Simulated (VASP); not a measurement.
VASP runs on PdIn (CsCl type with displaced atoms, space group P1) share one base input (PBE GGA, plane waves, VASP's PBE PAW potentials (set 64)) and change the settings named in each case.

### POSCAR
```
PdIn
1
    3.2500000000     0.0000000000     0.0000000000
    0.0000000000     3.2500000000     0.0000000000
    0.0000000000     0.0000000000     3.2500000000
In Pd
1 1
Direct
  0.5013010000   0.4983590000   0.4934660000
 -0.0013010000   0.0016410000   0.0065340000
```

KPOINTS:
```
kpoints
0
G
  8 8 8
0 0 0
```

### INCAR
```
# general
SYSTEM  = PdIn
PREC    = Accurate
ENCUT   = 300
LREAL   = F
LASPH   = T

# electronic loop
EDIFF   = 1E-6
NELM    = 100
ALGO    = Normal
LMAXMIX = 4

# smearing
ISMEAR  = 0
SIGMA   = 0.136

# functional
GGA     = PE

# ions
ISIF    = 2

# output
LWAVE   = F
LCHARG  = F
```

POTCAR, in this order: In_d Pd (PBE.64 set). Program: vasp_std.

| change | E(σ→0) (eV/atom) | pressure (GPa) | largest force (eV/Å) | −TS (eV) |
|---|---|---|---|---|
| base run | -4.3545 | 6.25 | 0.209 | -0.0110 |
| GGA removed, POTCAR In_d Pd (LDA.64 set) | [?] | [?] | [?] | [?] |
| GGA_COMPAT = .FALSE., LNONCOLLINEAR = .TRUE., LSORBIT = .TRUE., MAGMOM = 0.0 0.0 0.0 0.0 0.0 0.0, program vasp_ncl | -4.3878 | 6.15 | 0.209 | -0.0110 |
| KPOINTS 1×1×1 Γ-centred mesh | -3.5718 | 12.33 | 0.219 | -0.1439 |

Task: Some entries are withheld; supply them.

Result: 
- GGA removed, POTCAR In_d Pd (LDA.64 set), E(σ→0) (eV/atom): -5.3938
- GGA removed, POTCAR In_d Pd (LDA.64 set), pressure (GPa): -4.56
- GGA removed, POTCAR In_d Pd (LDA.64 set), largest force (eV/Å): 0.170
- GGA removed, POTCAR In_d Pd (LDA.64 set), −TS (eV): -0.0112

Energies of different potentials or functionals have different zeros.

The structure is a typed PdIn crystal. The cell was not relaxed at this level, its atoms were moved at random. The electron count is odd and the run is not spin-polarised, which forces a metal.
